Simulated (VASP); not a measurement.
Computed with PBE GGA, VASP's PBE PAW potentials (set 64) (plane waves; VASP).

The input files of a VASP run:

INCAR:
```
! general
SYSTEM   =  Tm
PREC     =  Accurate
ENCUT    =  480
LREAL    =  F
LASPH    =  T

! electronic loop
EDIFF    =  1E-7
NELM     =  100
ALGO     =  Normal
LMAXMIX  =  6

! smearing
ISMEAR   =  1
SIGMA    =  0.1

! functional
GGA      =  PE

! ions
ISIF     =  2

! output
LWAVE    =  F
LCHARG   =  F
```

File KPOINTS:
```
Regular mesh
0
G
 12 12 6
0 0 0
```

File POSCAR:
```
Tm
1
    1.7794568770    -3.0821097926    -0.0000000000
    1.7794568770     3.0821097926     0.0000000000
   -0.0000000000     0.0000000000     5.5223051023
Tm
2
Direct
  0.3895299224   0.7228639224   0.2500000000
  0.6666670000   0.3333330000   0.7500000000
```

POTCAR, in this order: Tm_3 (PBE.64 set). Program: vasp_std.

Output

File OSZICAR:
```
       N       E                     dE             d eps       ncg     rms          rms(c)
DAV:   1     0.614214440996E+02    0.61421E+02   -0.81447E+03  7728   0.123E+03
DAV:   2    -0.456329784043E+01   -0.65985E+02   -0.64966E+02  7992   0.381E+02
DAV:   3    -0.880166117687E+01   -0.42384E+01   -0.39265E+01 12764   0.595E+01
DAV:   4    -0.891502823787E+01   -0.11337E+00   -0.10958E+00 12360   0.793E+00
DAV:   5    -0.891627368748E+01   -0.12454E-02   -0.12434E-02 10839   0.730E-01    0.236E+01
DAV:   6    -0.891147996957E+01    0.47937E-02   -0.33162E-02 11987   0.217E+00    0.140E+01
DAV:   7    -0.892452229519E+01   -0.13042E-01   -0.58194E-02 11634   0.282E+00    0.381E-01
DAV:   8    -0.892427506018E+01    0.24724E-03   -0.33198E-03 10014   0.520E-01    0.934E-02
DAV:   9    -0.892429094057E+01   -0.15880E-04   -0.25445E-04 12557   0.169E-01    0.308E-02
DAV:  10    -0.892428397373E+01    0.69668E-05   -0.28994E-05 10955   0.492E-02    0.394E-02
DAV:  11    -0.892428463416E+01   -0.66043E-06   -0.31929E-06  9816   0.175E-02    0.227E-03
DAV:  12    -0.892428487663E+01   -0.24247E-06   -0.24971E-07  6151   0.571E-03    0.845E-04
DAV:  13    -0.892428485196E+01    0.24672E-07   -0.46229E-08  4823   0.399E-03
   1 F= -.89242849E+01 E0= -.89246662E+01  d E =0.114397E-02
```

File OUTCAR:
```
------------------------ aborting loop because EDIFF is reached ----------------------------------------
  FORCE on cell =-STRESS in cart. coord.  units (eV):
  Direction    XX          YY          ZZ          XY          YZ          ZX
  --------------------------------------------------------------------------------------
  Total        0.0021872     -0.0218927      0.1391812      0.2587694      0.0000000      0.0000000
  in kB        0.0578504     -0.5790595      3.6813325      6.8444330      0.0000000      0.0000000
  external PRESSURE =       1.0533745 kB  Pullay stress =       0.0000000 kB
  volume of cell :       60.57
      direct lattice vectors                 reciprocal lattice vectors
     1.779456877 -3.082109793  0.000000000     0.280984612 -0.162226538  0.000000000
     1.779456877  3.082109793  0.000000000     0.280984612  0.162226538  0.000000000
     0.000000000  0.000000000  5.522305102     0.000000000  0.000000000  0.181083801
 POSITION                                       TOTAL-FORCE (eV/Angst)
 -----------------------------------------------------------------------------------
      1.97946      1.02737      1.38058        -0.312814     -0.046929      0.000000
      1.77946     -1.02737      4.14173         0.312814      0.046929      0.000000
 -----------------------------------------------------------------------------------
    total drift:                                0.000001      0.000001      0.000000
  FREE ENERGIE OF THE ION-ELECTRON SYSTEM (eV)
  ---------------------------------------------------
  free  energy   TOTEN  =        -8.9242848520 eV

  energy  without entropy=       -8.9254288245  energy(sigma->0) =       -8.92466618
```
(Selected blocks of OUTCAR.)

The 4f electrons are frozen in the core of the lanthanide potential, so 4f levels, which can set the real gap, and their magnetism are missing.

The compound is Tm in the hcp structure. This cell was strained or had an atom moved on purpose.
